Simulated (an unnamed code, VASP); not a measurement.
# WS2: VASP beside the unnamed code, part 2 of 3

Aim: how closely do two programs agree when they are given the same cell, functional and k mesh? The cell is taken from a series of runs on this material, whose earlier steps may have relaxed, scaled, displaced or heated it; both programs get it as it stands.

VASP 6.6.1 and the unnamed code.

So far: Starting point; the unnamed code: zone-centre phonons, PBEsol, pair 1.

## (3) VASP: zone-centre phonons, PBEsol, pair 1

Level of this step: PBEsol, no spin polarisation; plane waves and PAW (W, S) (VASP).

The same cell, functional, mesh and smearing now go to VASP, with its own data sets.

Lines of VASP's logs that name or quote its potential files are left out.

INCAR reads:

```
SYSTEM = WS2
PREC = Accurate
ENCUT = 600
EDIFF = 1E-08
NELM = 120
ISMEAR = 1
SIGMA = 0.2
LREAL = .FALSE.
ALGO = Normal
GGA = PS
NBANDS = 15
LASPH = .TRUE.
LORBIT = 11
LWAVE = .FALSE.
LCHARG = .FALSE.
ISIF = 2
IBRION = 8
GGA_COMPAT = .FALSE.
NELMDL = -8
KPAR = 2
```

POSCAR reads:

```
WS2
1.0
    3.1757847322      0.0000000000      0.0000000000
   -1.5878923661      2.7230794605      0.0000000000
    0.0000000000      0.0000000000     29.5040000000
W S
1 2
Direct
    0.0000000000      0.0000000000      0.3389370933
    0.3346310601      0.6692621202      0.3925461803
    0.6653689399      0.3307378798      0.2853280063
```

KPOINTS reads:

```
Automatic mesh
0
Gamma
15 15 1
0 0 0
```

PAW data sets: W and S (PBE family, release 64).

The run is started by

```sh
$ mpirun -np 2 vasp_std
```

Numbers of over 12 decimals in the logs are rounded to 6 here.

Output:

```text
[banner, memory and clock lines left out]
running    2 mpi-ranks, on    1 nodes
 distrk:  each k-point on    1 cores,    2 groups
 distr:  one band on    1 cores,    1 groups

 POSCAR found type information on POSCAR W S
 POSCAR found :  2 types and       3 ions
|                                                                             |
|               ----> ADVICE to this user running VASP <----                  |
|                                                                             |
|     You enforced a specific xc type in the INCAR file but a different       |
|     [... a line on the potential file left out ...]
|     I HOPE YOU KNOW WHAT YOU ARE DOING!                                     |
|                                                                             |

 LDA part: xc-table for (Slater+PW92), standard interpolation
 POSCAR, INCAR and KPOINTS ok, starting setup
 FFT: planning ... GRIDC
 FFT: planning ... GRID_SOFT
 FFT: planning ... GRID
 WAVECAR not read
 entering main loop
       N       E                     dE             d eps       ncg     rms          rms(c)
DAV:   1     0.145007220682E+03    0.14501E+03   -0.61602E+03  1920   0.951E+02
DAV:   2    -0.679010760845E+01   -0.15180E+03   -0.14235E+03  3398   0.167E+02
DAV:   3    -0.254271724809E+02   -0.18637E+02   -0.18397E+02  2732   0.737E+01
DAV:   4    -0.258324919295E+02   -0.40532E+00   -0.40310E+00  2601   0.135E+01
DAV:   5    -0.258422457178E+02   -0.97538E-02   -0.97494E-02  2748   0.201E+00
DAV:   6    -0.258426174683E+02   -0.37175E-03   -0.37174E-03  2695   0.400E-01
DAV:   7    -0.258426331642E+02   -0.15696E-04   -0.15695E-04  2866   0.753E-02
DAV:   8    -0.258426337944E+02   -0.63014E-06   -0.62991E-06  2738   0.146E-02    0.275E+01
DAV:   9    -0.246705380719E+02    0.11721E+01   -0.36411E+00  2957   0.139E+01    0.122E+01
DAV:  10    -0.245766422432E+02    0.93896E-01   -0.19941E+00  2422   0.108E+01    0.660E+00
DAV:  11    -0.243930438081E+02    0.18360E+00   -0.31701E-01  2408   0.492E+00    0.100E+00
DAV:  12    -0.243936948525E+02   -0.65104E-03   -0.56255E-02  2698   0.158E+00    0.423E-01
DAV:  13    -0.243915118268E+02    0.21830E-02   -0.80082E-03  2572   0.680E-01    0.196E-01
DAV:  14    -0.243914456518E+02    0.66175E-04   -0.83359E-04  2592   0.228E-01    0.711E-02
[...]
DAV:  24    -0.243916517361E+02   -0.54480E-05   -0.22975E-07  2417   0.160E-03    0.482E-04
DAV:  25    -0.243916529550E+02   -0.12189E-05   -0.15212E-08  2305   0.535E-04    0.238E-04
DAV:  26    -0.243916541570E+02   -0.12020E-05   -0.25889E-08  1991   0.559E-04    0.218E-04
DAV:  27    -0.243916543597E+02   -0.20273E-06   -0.16394E-09  2256   0.264E-04    0.142E-04
DAV:  28    -0.243916544191E+02   -0.59398E-07    0.39154E-10  1912   0.144E-04    0.136E-04
DAV:  29    -0.243916544572E+02   -0.38140E-07    0.66827E-10  1940   0.596E-05    0.373E-05
DAV:  30    -0.243916544806E+02   -0.23376E-07    0.65321E-10  1681   0.563E-05    0.226E-05
DAV:  31    -0.243916544844E+02   -0.38251E-08    0.78657E-10  1765   0.311E-05
   1 F= -.24391654E+02 E0= -.24391194E+02  d E =-.138275E-02
 Linear response reoptimize wavefunctions to high precision
DAV:   1    -0.243916544847E+02   -0.28831E-09    0.80534E-10  1772   0.129E-05
DAV:   2    -0.243916544847E+02    0.37289E-10    0.81599E-10  1744   0.527E-06
 Linear response DOF=           6
 Linear response progress:
  Degree of freedom:   1/  6
       N       E                     dE             d eps       ncg     rms          rms(c)
RMM:   1    -0.112346486090E+00   -0.11235E+00   -0.97557E-02  3641   0.181E+00
RMM:   2    -0.109397204178E+00    0.29493E-02   -0.34597E-03  3090   0.380E-01    0.134E-01
RMM:   3    -0.108983113778E+00    0.41409E-03   -0.29226E-04  3107   0.927E-02    0.761E-02
RMM:   4    -0.108890173786E+00    0.92940E-04   -0.27151E-04  3074   0.996E-02    0.109E-02
RMM:   5    -0.108908133388E+00   -0.17960E-04   -0.49581E-06  3378   0.150E-02    0.324E-03
RMM:   6    -0.108915747964E+00   -0.76146E-05   -0.19137E-07  3328   0.320E-03    0.954E-04
RMM:   7    -0.108916588153E+00   -0.84019E-06   -0.74756E-08  3412   0.106E-03    0.413E-04
RMM:   8    -0.108916451998E+00    0.13616E-06   -0.58528E-09  3426   0.659E-04    0.103E-04
RMM:   9    -0.108916300134E+00    0.15186E-06   -0.20418E-08  3469   0.197E-04    0.533E-05
RMM:  10    -0.108916141507E+00    0.15863E-06   -0.19767E-08  3447   0.723E-05    0.121E-05
RMM:  11    -0.108916145703E+00   -0.41960E-08   -0.27026E-08  3594   0.197E-05    0.343E-06
 first order change of Fermi-energy  -0.15466E-02
 force on displaced ion       1 direction 1 :  -8.737   0.000   0.000
 Linear response progress:
  Degree of freedom:   2/  6
       N       E                     dE             d eps       ncg     rms          rms(c)
RMM:   1    -0.112326248984E+00   -0.11233E+00   -0.96529E-02  3633   0.182E+00
RMM:   2    -0.109503764046E+00    0.28225E-02   -0.34472E-03  3085   0.382E-01    0.135E-01
RMM:   3    -0.109066858442E+00    0.43691E-03   -0.30115E-04  3120   0.942E-02    0.763E-02
RMM:   4    -0.108957014826E+00    0.10984E-03   -0.28202E-04  3082   0.101E-01    0.111E-02
RMM:   5    -0.108972953654E+00   -0.15939E-04   -0.50235E-06  3465   0.150E-02    0.494E-03
RMM:   6    -0.108982431261E+00   -0.94776E-05   -0.49134E-07  3332   0.417E-03    0.115E-03
[...]
RMM:   2    -0.156179706212E+00    0.12071E-01   -0.73050E-03  3044   0.578E-01    0.212E-01
RMM:   3    -0.155411508171E+00    0.76820E-03   -0.62755E-04  3273   0.146E-01    0.123E-01
RMM:   4    -0.155298588479E+00    0.11292E-03   -0.54357E-04  3180   0.127E-01    0.356E-02
RMM:   5    -0.155382839562E+00   -0.84251E-04   -0.25603E-05  3354   0.283E-02    0.177E-02
RMM:   6    -0.155444258703E+00   -0.61419E-04   -0.71386E-06  3296   0.150E-02    0.625E-03
RMM:   7    -0.155426465194E+00    0.17794E-04   -0.54208E-07  3340   0.452E-03    0.224E-03
RMM:   8    -0.155427690194E+00   -0.12250E-05   -0.44958E-08  3448   0.983E-04    0.100E-03
RMM:   9    -0.155427269521E+00    0.42067E-06   -0.24396E-08  3380   0.605E-04    0.203E-04
RMM:  10    -0.155426729784E+00    0.53974E-06   -0.98162E-09  3467   0.180E-04    0.883E-05
RMM:  11    -0.155426592305E+00    0.13748E-06   -0.96328E-09  3343   0.186E-04    0.470E-05
RMM:  12    -0.155426537959E+00    0.54346E-07   -0.18570E-08  3570   0.863E-05    0.254E-05
RMM:  13    -0.155426619574E+00   -0.81615E-07   -0.37149E-08  3578   0.140E-04    0.210E-05
RMM:  14    -0.155426575982E+00    0.43592E-07   -0.10573E-07  3643   0.405E-05    0.791E-06
RMM:  15    -0.155426562341E+00    0.13641E-07    0.99247E-09  3732   0.451E-05    0.454E-06
RMM:  16    -0.155426557964E+00    0.43776E-08   -0.32242E-08  3752   0.245E-05    0.482E-06
 first order change of Fermi-energy   0.28127E-02
 force on displaced ion       1 direction 3 :  -0.000  -0.235 -26.369
 Linear response progress:
  Degree of freedom:   4/  6
       N       E                     dE             d eps       ncg     rms          rms(c)
RMM:   1    -0.932919049600E-01   -0.93292E-01    0.56977E-03  8105   0.208E+00
RMM:   2    -0.926116339799E-01    0.68027E-03   -0.23605E-03  5571   0.382E-01    0.127E-01
RMM:   3    -0.928656011481E-01   -0.25397E-03   -0.16882E-04  5523   0.757E-02    0.713E-02
RMM:   4    -0.931901838908E-01   -0.32458E-03   -0.97040E-05  5707   0.524E-02    0.137E-02
RMM:   5    -0.931292309492E-01    0.60953E-04   -0.60786E-06  6030   0.130E-02    0.478E-03
RMM:   6    -0.931121343107E-01    0.17097E-04   -0.32870E-07  6094   0.337E-03    0.269E-03
RMM:   7    -0.931203781138E-01   -0.82438E-05   -0.13684E-08  6034   0.122E-03    0.941E-04
RMM:   8    -0.931217426404E-01   -0.13645E-05    0.12451E-08  6134   0.476E-04    0.314E-04
RMM:   9    -0.931213513929E-01    0.39125E-06    0.47936E-09  6301   0.105E-04    0.182E-04
RMM:  10    -0.931209353906E-01    0.41600E-06    0.51407E-09  6064   0.686E-05    0.283E-05
RMM:  11    -0.931208873467E-01    0.48044E-07   -0.98137E-09  6497   0.233E-05    0.530E-06
RMM:  12    -0.931208679963E-01    0.19350E-07   -0.41345E-10  6366   0.113E-05    0.287E-06
RMM:  13    -0.931208426728E-01    0.25324E-07    0.11049E-08  6085   0.106E-05    0.111E-06
RMM:  14    -0.931208406116E-01    0.20612E-08   -0.18395E-09  4780   0.814E-06    0.526E-07
 first order change of Fermi-energy   0.76615E-03
 force on displaced ion       2 direction 1 :  -6.651   0.029   0.002
 Linear response progress:
  Degree of freedom:   5/  6
       N       E                     dE             d eps       ncg     rms          rms(c)
RMM:   1    -0.932476506274E-01   -0.93248E-01    0.81544E-04  4576   0.207E+00
RMM:   2    -0.921749787202E-01    0.10727E-02   -0.24196E-03  3146   0.383E-01    0.125E-01
RMM:   3    -0.924277807806E-01   -0.25280E-03   -0.16851E-04  3118   0.746E-02    0.705E-02
RMM:   4    -0.927490676202E-01   -0.32129E-03   -0.93116E-05  3219   0.507E-02    0.133E-02
RMM:   5    -0.926933617501E-01    0.55706E-04   -0.51765E-06  3444   0.128E-02    0.529E-03
RMM:   6    -0.926726025505E-01    0.20759E-04   -0.82515E-07  3404   0.404E-03    0.263E-03
RMM:   7    -0.926734431939E-01   -0.84064E-06   -0.52946E-08  3501   0.807E-04    0.203E-03
RMM:   8    -0.926818477236E-01   -0.84045E-05   -0.95574E-08  3248   0.115E-03    0.479E-04
RMM:   9    -0.926816887683E-01    0.15896E-06    0.48621E-09  3536   0.277E-04    0.220E-04
RMM:  10    -0.926813756546E-01    0.31311E-06   -0.12994E-09  3580   0.549E-05    0.138E-04
RMM:  11    -0.926808968527E-01    0.47880E-06   -0.50279E-09  3401   0.766E-05    0.250E-05
RMM:  12    -0.926809289175E-01   -0.32065E-07   -0.48763E-08  3675   0.216E-05    0.139E-05
RMM:  13    -0.926808809302E-01    0.47987E-07   -0.24358E-08  3490   0.153E-05    0.153E-06
RMM:  14    -0.926808719431E-01    0.89870E-08   -0.50706E-08  3445   0.102E-05    0.104E-06
 first order change of Fermi-energy  -0.65723E-02
 force on displaced ion       2 direction 2 :   0.000  -6.758  -0.116
 Linear response progress:
  Degree of freedom:   6/  6
       N       E                     dE             d eps       ncg     rms          rms(c)
RMM:   1    -0.161315099333E+00   -0.16132E+00    0.21510E-02  4615   0.218E+00
RMM:   2    -0.158183958406E+00    0.31311E-02   -0.34856E-03  3105   0.442E-01    0.355E-01
RMM:   3    -0.158167860195E+00    0.16098E-04   -0.41932E-04  3263   0.124E-01    0.249E-01
RMM:   4    -0.158454508286E+00   -0.28665E-03   -0.38392E-04  3215   0.932E-02    0.616E-02
RMM:   5    -0.158357047350E+00    0.97461E-04   -0.17063E-04  3193   0.639E-02    0.230E-02
RMM:   6    -0.158335888504E+00    0.21159E-04   -0.59392E-06  3336   0.147E-02    0.552E-03
RMM:   7    -0.158330521073E+00    0.53674E-05   -0.31377E-07  3456   0.311E-03    0.338E-03
RMM:   8    -0.158332639835E+00   -0.21188E-05   -0.46281E-08  3436   0.842E-04    0.190E-03
RMM:   9    -0.158336266239E+00   -0.36264E-05   -0.39528E-08  3396   0.726E-04    0.229E-04
RMM:  10    -0.158336028229E+00    0.23801E-06   -0.20346E-08  3511   0.215E-04    0.172E-04
RMM:  11    -0.158336240358E+00   -0.21213E-06   -0.64156E-08  3507   0.172E-04    0.581E-05
RMM:  12    -0.158336551386E+00   -0.31103E-06   -0.11754E-07  3506   0.623E-05    0.294E-05
RMM:  13    -0.158337404661E+00   -0.85328E-06   -0.17814E-09  3676   0.156E-04    0.204E-05
RMM:  14    -0.158337560906E+00   -0.15625E-06   -0.22920E-07  3748   0.529E-05    0.136E-05
RMM:  15    -0.158337740181E+00   -0.17927E-06   -0.93001E-08  3723   0.565E-05    0.108E-05
RMM:  16    -0.158337725016E+00    0.15165E-07    0.27198E-08  3800   0.334E-05    0.338E-06
RMM:  17    -0.158337701433E+00    0.23583E-07   -0.33316E-08  3780   0.244E-05    0.176E-06
RMM:  18    -0.158337698971E+00    0.24621E-08   -0.50573E-08  3496   0.181E-05    0.116E-06
 first order change of Fermi-energy  -0.51211E+00
 force on displaced ion       2 direction 3 :   0.000  -0.111 -14.819
 Linear response finished
```

OUTCAR, selected parts (step 3):

```text
ion  position               nearest neighbor table
   1  0.000  0.000  0.339-   3 2.41   2 2.41   3 2.42   3 2.42   2 2.42   2 2.42
   2  0.335  0.669  0.393-   1 2.41   1 2.42   1 2.42
   3  0.665  0.331  0.285-   1 2.41   1 2.42   1 2.42

  LATTYP: Found a base centered orthorhombic cell.
 ALAT       =     3.1757847322
 B/A-ratio  =     1.7149017897
 C/A-ratio  =     9.2903022364

 Subroutine GETGRP returns: Found  4 space group operations
 (whereof  2 operations were pure point group operations)

The static configuration has the point symmetry C_1h.
 The point group associated with its full space group is C_2h.

 Found     64 irreducible k-points:

   k-points           NKPTS =     64   k-points in BZ     NKDIM =     64   number of bands    NBANDS=     15

   dimension x,y,z NGX =    28 NGY =   28 NGZ =  240
   dimension x,y,z NGXF=    56 NGYF=   56 NGZF=  480

   ENCUT  =  600.0 eV  44.10 Ry    6.64 a.u.   6.34  6.30 58.93*2*pi/ulx,y,z

   NELECT =      18.0000    total number of electrons

 k-points in reciprocal lattice and weights: Automatic mesh
   0.00000000  0.00000000  0.00000000       0.004
   0.06666667 -0.00000000  0.00000000       0.018
   0.13333333  0.00000000  0.00000000       0.018
   0.20000000 -0.00000000  0.00000000       0.018
   0.26666667  0.00000000  0.00000000       0.018
   0.33333333 -0.00000000  0.00000000       0.018
   0.40000000 -0.00000000  0.00000000       0.018
   0.46666667 -0.00000000  0.00000000       0.018
   0.00000000  0.06666667  0.00000000       0.009
[...]
0.00000000  0.46666667  0.00000000       0.009
   0.06666667  0.46666667  0.00000000       0.009

 average (electrostatic) potential at core
       1 -48.7731       2 -94.7884       3 -94.7884

  Total       -0.7002232     -0.1073025     -0.0657336      0.0000000     -0.0023820      0.0000000
  in kB       -4.3969835     -0.6737956     -0.4127678      0.0000000     -0.0149576      0.0000000
  external PRESSURE =      -1.8278490 kB  Pullay stress =       0.0000000 kB

  energy-cutoff  :      600.00
  volume of cell :      255.15
      direct lattice vectors                 reciprocal lattice vectors
     3.175784732  0.000000000  0.000000000     0.314882804  0.183615648  0.000000000
    -1.587892366  2.723079461  0.000000000     0.000000000  0.367231296  0.000000000
     0.000000000  0.000000000 29.504000000     0.000000000  0.000000000  0.033893709

 POSITION                                       TOTAL-FORCE (eV/Angst)
 -----------------------------------------------------------------------------------
      0.00000      0.00000     10.00000         0.000000      0.000000      0.000000
      0.00000      1.82245     11.58168        -0.000000     -0.000710     -0.018314
      1.58789      0.90063      8.41832         0.000000      0.000710      0.018314
 -----------------------------------------------------------------------------------
    total drift:                               -0.000000      0.000000     -0.000016

 Eigenvectors and eigenvalues of the dynamical matrix
 ----------------------------------------------------

   1 f  =   11.647392 THz    73.182722 2PiTHz  388.515177 cm-1    48.169721 meV
             X         Y         Z           dx          dy          dz
      0.000000  0.000000 10.000000     0.000000   -0.006914   -0.508308
      0.000000  1.822454 11.581683     0.000000    0.008287    0.608867
      1.587892  0.900626  8.418317    -0.000000    0.008287    0.608867

   2 f  =   11.194323 THz    70.336008 2PiTHz  373.402435 cm-1    46.295981 meV
             X         Y         Z           dx          dy          dz
      0.000000  0.000000 10.000000     0.000000   -0.000000   -0.000000
      0.000000  1.822454 11.581683     0.000000    0.010298    0.707032
      1.587892  0.900626  8.418317    -0.000000   -0.010298   -0.707032

   3 f  =    8.270281 THz    51.963708 2PiTHz  275.866882 cm-1    34.203119 meV
             X         Y         Z           dx          dy          dz
      0.000000  0.000000 10.000000    -0.000000   -0.000000   -0.000000
      0.000000  1.822454 11.581683    -0.707107    0.000000   -0.000000
      1.587892  0.900626  8.418317     0.707107   -0.000000    0.000000

   4 f  =    8.266457 THz    51.939683 2PiTHz  275.739336 cm-1    34.187305 meV
             X         Y         Z           dx          dy          dz
      0.000000  0.000000 10.000000    -0.000000   -0.000000    0.000000
      0.000000  1.822454 11.581683     0.000000    0.707032   -0.010298
      1.587892  0.900626  8.418317    -0.000000   -0.707032    0.010298

   5 f  =    6.835989 THz    42.951788 2PiTHz  228.024064 cm-1    28.271368 meV
             X         Y         Z           dx          dy          dz
      0.000000  0.000000 10.000000     0.000000   -0.508236    0.006921
      0.000000  1.822454 11.581683    -0.000000    0.608897   -0.008284
      1.587892  0.900626  8.418317    -0.000000    0.608897   -0.008284

   6 f  =    6.678931 THz    41.964964 2PiTHz  222.785174 cm-1    27.621829 meV
             X         Y         Z           dx          dy          dz
      0.000000  0.000000 10.000000     0.510272    0.000000    0.000000
      0.000000  1.822454 11.581683    -0.608121   -0.000000   -0.000000
      1.587892  0.900626  8.418317    -0.608121   -0.000000    0.000000

   7 f/i=    0.002053 THz     0.012902 2PiTHz    0.068497 cm-1     0.008493 meV
             X         Y         Z           dx          dy          dz
      0.000000  0.000000 10.000000    -0.000000   -0.857391    0.080789
      0.000000  1.822454 11.581683    -0.000000   -0.357826    0.033725
      1.587892  0.900626  8.418317    -0.000000   -0.357826    0.033725

   8 f/i=    0.002544 THz     0.015983 2PiTHz    0.084850 cm-1     0.010520 meV
             X         Y         Z           dx          dy          dz
      0.000000  0.000000 10.000000     0.000000   -0.080797   -0.857350
      0.000000  1.822454 11.581683     0.000000   -0.033716   -0.357876
      1.587892  0.900626  8.418317     0.000000   -0.033716   -0.357876

   9 f/i=    0.013420 THz     0.084318 2PiTHz    0.447629 cm-1     0.055499 meV
             X         Y         Z           dx          dy          dz
      0.000000  0.000000 10.000000     0.860013   -0.000000    0.000000
      0.000000  1.822454 11.581683     0.360816   -0.000000    0.000000
      1.587892  0.900626  8.418317     0.360816   -0.000000    0.000000

 ELASTIC MODULI CONTR FROM IONIC RELAXATION (kBar)
 Direction    XX          YY          ZZ          XY          YZ          ZX
 --------------------------------------------------------------------------------
 XX        -235.2917   -125.6207   -305.1848      0.0000    123.3941     -0.0000
 YY        -125.6207   -233.4791   -305.5161     -0.0000   -125.2643      0.0000
 ZZ        -305.1848   -305.5161   -518.0013     -0.0000     -3.7225      0.0000
 XY           0.0000     -0.0000     -0.0000    -58.3215     -0.0000    121.1577
 YZ         123.3941   -125.2643     -3.7225     -0.0000   -284.2637      0.0000
 ZX          -0.0000      0.0000      0.0000    121.1577      0.0000   -251.6943
 --------------------------------------------------------------------------------
```

This run has no spin polarisation, so a moment on W, if there is one, isn't seen.

## (4) Comparison

Known differences besides the potentials themselves: the unnamed code cuts the interaction across the vacuum, VASP repeats the sheet without a dipole correction; the data sets hold 26 valence electrons in the unnamed code (on its PAW soft_1 files) and 18 in VASP; the cutoff is 420 eV in the unnamed code and 600 eV in VASP; the unnamed code makes its cores anew for this functional, VASP keeps those of its PBE data sets. Total energies have different zeros and are not compared.

Compared:

| quantity | unnamed code | VASP | difference |
| --- | --- | --- | --- |
| optical mode 1 (cm⁻¹) | 218.6 | 222.8 | -1.89 % |
| optical mode 2 (cm⁻¹) | 226.3 | 228.0 | -0.76 % |
| optical mode 3 (cm⁻¹) | 272.7 | 275.7 | -1.10 % |
| optical mode 4 (cm⁻¹) | 273.2 | 275.9 | -0.98 % |
| optical mode 5 (cm⁻¹) | 368.5 | 373.4 | -1.32 % |
| optical mode 6 (cm⁻¹) | 385.8 | 388.5 | -0.70 % |

Modes are paired by rising frequency, not by their patterns, so a pair may set unlike modes beside each other; they are those without the splitting of longitudinal modes. Where the cell holds vacuum, a pressure given here is an average over it and none of the material.

(Part 2 of 3 ends here.)

[Lines on the potential files, build, host, timing and source positions are cut from VASP's logs without a mark.]

[Logs are printed without paths, hosts, clocks, repeated set-up lines and the standing remarks that a program may print on its own settings, such as how far it seeks lower states.]

[Hosts, paths, dates, database ids (printed as entryN), source tags and the programs' standing remarks are cut or masked in the printed files.]

[VASP runs that did not converge can be left out without a line of their own.]
